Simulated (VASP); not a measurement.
A VASP calculation is set up with these files.

INCAR:
```
ALGO = Normal
EDIFF = 1E-6
ENCUT = 400
GGA = PE
GGA_COMPAT = .FALSE.
ISIF = 2
ISMEAR = -1
LASPH = .TRUE.
LCHARG = .FALSE.
LMAXMIX = 4
LNONCOLLINEAR = .TRUE.
LORBIT = 11
LREAL = .FALSE.
LSORBIT = .TRUE.
LWAVE = .FALSE.
MAGMOM = 6*0.0
NELM = 100
PREC = Accurate
SIGMA = 0.05
SYSTEM = ZrN
```

KPOINTS:
```
Automatic
0
Gamma
  8 8 8
0 0 0
```

POSCAR:
```
ZrN
1
    0.0000000000     2.3399210000     2.3399210000
    2.3399210000     0.0000000000     2.3399210000
    2.3399210000     2.3399210000     0.0000000000
Zr N
1 1
Direct
  0.5000000000   0.5000000000   0.5000000000
  0.0000000000   0.0000000000   0.0000000000
```

POTCAR, in this order: Zr_sv N (PBE.64 set). Program: vasp_ncl.

Task: Translate this PBE+SOC calculation to Quantum ESPRESSO's pw.x.

Result: One equivalent input (not run):
```
&CONTROL
  calculation = 'scf'
  pseudo_dir = './pseudo'
  outdir = './out'
  tprnfor = .true.
  tstress = .true.
/
&SYSTEM
  ibrav = 0
  nat = 2
  ntyp = 2
  ecutwfc = 84
  occupations = 'smearing'
  smearing = 'fermi-dirac'
  degauss = 0.003675
  input_dft = 'pbe'
  noncolin = .true.
  lspinorb = .true.
/
&ELECTRONS
  conv_thr = 7.3e-08
  electron_maxstep = 100
/
ATOMIC_SPECIES
  Zr 91.224 Zr.upf
  N 14.007 N.upf
CELL_PARAMETERS angstrom
     0.0000000    2.3399210    2.3399210
     2.3399210    0.0000000    2.3399210
     2.3399210    2.3399210    0.0000000
ATOMIC_POSITIONS crystal
  Zr   0.5000000  0.5000000  0.5000000
  N    0.0000000  0.0000000  0.0000000
K_POINTS automatic
  8 8 8 0 0 0
```
What does not carry over: the potentials are each code's own (VASP's PAW set, PseudoDojo norm-conserving files, fully relativistic, in pw.x), so ENCUT and ecutwfc are chosen apart and not converted; conv_thr bounds pw.x's estimated SCF error, while EDIFF bounds the energy change between steps.

The structure comes from a computed database's ZrN entry; how it stands against other phases isn't given here. The cell was not relaxed at this level. The run is one of a series of settings (GGA_COMPAT = .FALSE., LNONCOLLINEAR = .TRUE., LSORBIT = .TRUE., MAGMOM = 0.0 0.0 0.0 0.0 0.0 0.0, program vasp_ncl against the base run), some of them coarse on purpose.
